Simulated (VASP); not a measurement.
# TlBi (P1) in VASP: single point with PBE

Aim: the single point of TlBi with PBE.

Program: VASP 6.6.1. These are calculated values, not measurements. Logs are shortened: lines on timing, memory, paths and dates and some standing lists are left out, and cuts for length are marked.

**1. The cell of the first run**

The typed cell holds 2 atoms: a = 4.023 Å, b = 4.009 Å, c = 4.011 Å, α = 90.16°, β = 89.80°, γ = 89.39°.

**2. Single point, PBE**

Contents of POSCAR:

```
TlBi
1.0
    4.0229390000      0.0213130000      0.0069520000
    0.0213130000      4.0093590000     -0.0055840000
    0.0069520000     -0.0055840000      4.0112870000
Tl Bi
1 1
Direct
    0.9753400000      0.9112250000      0.0562870000
    0.3933250000      0.5905210000      0.4804570000
```

Contents of INCAR.step1:

```
ALGO = Normal
EDIFF = 1E-6
ENCUT = 400
GGA = PE
GGA_COMPAT = F
ISIF = 2
ISMEAR = -1
LASPH = T
LCHARG = T
LORBIT = 11
LREAL = F
LWAVE = F
NBANDS = 21
NEDOS = 2001
NELM = 120
PREC = Accurate
SIGMA = 0.1
```

Contents of KPOINTS.step1:

```
Automatic mesh
0
Gamma
  5 5 5
  0.5 0.5 0.5
```

Contents of INCAR.step2:

```
ALGO = Normal
EDIFF = 1E-6
ENCUT = 400
GGA = PE
GGA_COMPAT = F
ICHARG = 11
ISIF = 2
ISMEAR = -5
LASPH = T
LCHARG = F
LORBIT = 11
LREAL = F
LWAVE = F
NEDOS = 1001
NELM = 120
PREC = Accurate
SIGMA = 0.1
```

Contents of KPOINTS.step2:

```
k-points
0
Gamma
  8 8 8
```

Potentials or basis: VASP PAW PBE potentials, release 64 (Tl_d, Bi_d).

The run is started by

```bash
> cat potpaw_PBE.64/Tl_d/POTCAR potpaw_PBE.64/Bi_d/POTCAR > POTCAR
> cp INCAR.step1 INCAR
> cp KPOINTS.step1 KPOINTS
> mpirun -np 1 vasp_std > vasp.out
> cp INCAR.step2 INCAR
> cp KPOINTS.step2 KPOINTS
> mpirun -np 1 vasp_std > vasp.out
```

OUTCAR:

```text
EDIFF = 1E-6
   ENCUT = 400
   GGA = PE
   ICHARG = 11
   ISIF = 2
   ISMEAR = -5
   LASPH = T
   LORBIT = 11
   LREAL = F
   NELM = 120
   PREC = Accurate

 ion  position               nearest neighbor table
   1  0.975  0.911  0.056-   2 2.71   2 3.12   2 3.17   2 3.54   2 3.64   2 3.95   2 3.96
   2  0.393  0.591  0.480-   1 2.71   1 3.12   1 3.17   1 3.54   1 3.64   1 3.95   1 3.96

  LATTYP: Found a triclinic cell.
 ALAT       =     8.9562116151
 B/A-ratio  =     0.9974284308
 C/A-ratio  =     1.3497138837
 COS(alpha) =     0.0000485502
 COS(beta)  =     0.5994960181
 COS(gamma) =     0.7976064570

  Lattice vectors:

 A1 = (  -0.0495780000,  -8.0131340000,  -4.0001190000)
 A2 = (   3.9803130000,  -7.9974050000,   0.0181200000)
 A3 = (  -8.0810950000,  -4.0408170000,  -8.0308940000)

Analysis of symmetry for initial positions (statically):
=====================================================================
 Subroutine PRICEL returns:
 Original cell was already a primitive cell.

 Routine SETGRP: Setting up the symmetry group for a
 triclinic supercell.

 Subroutine GETGRP returns: Found  1 space group operations
 (whereof  1 operations were pure point group operations)
 out of a pool of  2 trial point group operations.

The static configuration has the point symmetry C_1 .

Analysis of symmetry for dynamics (positions and initial velocities):
=====================================================================
 Subroutine PRICEL returns:
 Original cell was already a primitive cell.

 Routine SETGRP: Setting up the symmetry group for a
 triclinic supercell.

 Subroutine GETGRP returns: Found  1 space group operations
 (whereof  1 operations were pure point group operations)
 out of a pool of  2 trial point group operations.

The dynamic configuration has the point symmetry C_1 .

 Subroutine INISYM returns: Found  1 space group operations
 (whereof  1 operations are pure point group operations),
 and found     1 'primitive' translations

----------------------------------------------------------------------------------------

                                     Primitive cell

  volume of cell :      64.6975

  direct lattice vectors                    reciprocal lattice vectors
[... 86 lines left out ...]
   LASPH  =      T    aspherical Exc in radial PAW
   ENCUT  =  400.0 eV  29.40 Ry    5.42 a.u.   6.56  6.54  6.54*2*pi/ulx,y,z
   NELM   =    120;   NELMIN=  2; NELMDL=  0     # of ELM steps
   EDIFF  = 0.1E-05   stopping-criterion for ELM
   LREAL  =      F    real-space projection
   EDIFFG = 0.1E-04   stopping-criterion for IOM
   NSW    =      0    number of steps for IOM
   IBRION =     -1    ionic relax: 0-MD 1-quasi-New 2-CG
   NFREE  =      0    steps in history (QN), initial steepest desc. (CG)
   ISIF   =      2    stress and relaxation
   ISYM   =      2    0-nonsym 1-usesym 2-fastsym
   POTIM  = 0.5000    time-step for ionic-motion
   TEBEG  =    0.0;   TEEND  =   0.0 temperature during run
   PSTRESS=    0.0 pullay stress
   NELECT =      28.0000    total number of electrons
   NUPDOWN=      -1.0000    fix difference up-down
   EMIN   =  10.00;   EMAX   =-10.00  energy-range for DOS
   EFERMI =   0.00;   METHOD = LEGACY
   ISMEAR =    -5;   SIGMA  =   0.10  broadening in eV -4-tet -1-fermi 0-gaus
   EFERMI_NEDOS =   21; number of points for ismear=-14 and -15
   IALGO  =     38    algorithm
   IMIX   =      4    mixing-type and parameters
     AMIX     =   0.40;   BMIX     =  1.00
     AMIX_MAG =   1.60;   BMIX_MAG =  1.00
  volume/ion in A,a.u.               =      32.35       218.30
  Fermi-wavevector in a.u.,A,eV,Ry     =   1.238316  2.340079 20.863545  1.533427
  Thomas-Fermi vector in A             =   2.372847
   LORBIT       =     11    0 simple, 1 ext, 2 COOP (PROOUT), +10 PAW based schemes
   GGA     = PE    functional components
   LHFCALC =     F    Hartree Fock is set to
   AEXX    =    0.0000 exact exchange contribution
   IVDW    =     0    specifies the selected vdW correction
   LEPSILON=     F    determine dielectric tensor
   LRPA    =     F    only Hartree local field effects (RPA)
 non-spin polarized calculation
 Fermi weights with tetrahedron method with Bloechl corrections
  energy-cutoff  :      400.00
  volume of cell :       64.70
 maximum number of plane-waves:      1201
 NGX is ok and might be reduce to    28

 number of electron      28.0000019 magnetization

 Free energy of the ion-electron system (eV)
  ---------------------------------------------------
  ext. energy  EPLUGINS =         0.00000000
  ---------------------------------------------------
  free energy    TOTEN  =        -5.23918274 eV

  energy without entropy =       -5.23918274  energy(sigma->0) =       -5.23918274

 E-fermi :   6.2314     XC(G=0):  -9.7472

 val. band max:        6.5413108425   @ k =   0.0000   0.0000   0.5000
 cond. band min:       6.1717330216   @ k =  -0.2500   0.5000   0.1250
 fundamental gap:     -0.3695778209
 Fermi energy:         6.2313788649

 k-point     1 :       0.0000    0.0000    0.0000
  band No.  band energies     occupation
      1     -16.6350      2.00000
      2     -16.6039      2.00000
      3     -16.6012      2.00000
      4     -16.5633      2.00000
      5     -16.5622      2.00000
      6      -6.2628      2.00000
[... 481 lines left out ...]
      5     -16.5603      2.00000
      6      -5.9149      2.00000
[... 10 lines left out ...]
     17      11.7827      0.00000
     18      12.3056      0.00000

 [... further k-points ...]
[... 5 lines left out ...]
  --------------------------------------------------------------------------------------
  -------------------------------------------------------------------------------------
  Total        2.7861821      0.3366357      3.0236991     -1.8252347     -1.7187987      1.6367541
  in kB       68.9973389      8.3364857     74.8792356    -45.2003254    -42.5645319     40.5327690
  external PRESSURE =      50.7376868 kB  Pullay stress =       0.0000000 kB

 VOLUME and BASIS-vectors are now :
 -----------------------------------------------------------------------------
  energy-cutoff  :      400.00
  volume of cell :       64.70
      direct lattice vectors                 reciprocal lattice vectors
     4.022939000  0.021313000  0.006952000     0.248582239 -0.001322019 -0.000432661
     0.021313000  4.009359000 -0.005584000    -0.001322019  0.249423942  0.000349507
     0.006952000 -0.005584000  4.011287000    -0.000432661  0.000349507  0.249297784

 POSITION                                       TOTAL-FORCE (eV/Angst)
 -----------------------------------------------------------------------------------
      3.94355      3.67390      0.22748        -1.504507      1.459043     -1.391947
      1.59825      2.37331      1.92669         1.504507     -1.459043      1.391947
 -----------------------------------------------------------------------------------
    total drift:                               -0.001189      0.000356      0.000099

  FREE ENERGIE OF THE ION-ELECTRON SYSTEM (eV)
  ---------------------------------------------------
  free  energy   TOTEN  =        -5.2391827356 eV

  energy  without entropy=       -5.2391827356  energy(sigma->0) =       -5.23918274

 total charge

# of ion       s       p       d       tot
------------------------------------------
    1        1.172   0.467   9.650  11.289
    2        1.540   1.343   9.915  12.798
--------------------------------------------------
tot          2.712   1.810  19.565  24.087
```

Wall time 2.2 min (1 thread of Intel Xeon (Emerald Rapids), shared host); peak memory 0.32 GiB.

What came out:

| Property | Result |
| --- | --- |
| Valence electrons inside the program's atomic spheres | Tl 11.29; Bi 12.80 |

Caveat: spin-orbit coupling is left out, which moves the levels of the heavy elements.
